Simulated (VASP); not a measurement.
Level of theory: r2SCAN meta-GGA, VASP's PBE PAW potentials (set 64) (plane waves; VASP). Each cell was relaxed at this level, without spin-orbit coupling.

Which of these comes out without a gap?
A. WSi2, I4/mmm (139)
B. ZnS, F-43m (216)
C. SrO, Fm-3m (225)
D. Mg3Sb2, P-3m1 (164)

A, WSi2, I4/mmm (139). The others have gaps of 2.73 eV (ZnS, F-43m (216)), 0.56 eV (Mg3Sb2, P-3m1 (164)), 3.75 eV (SrO, Fm-3m (225)).
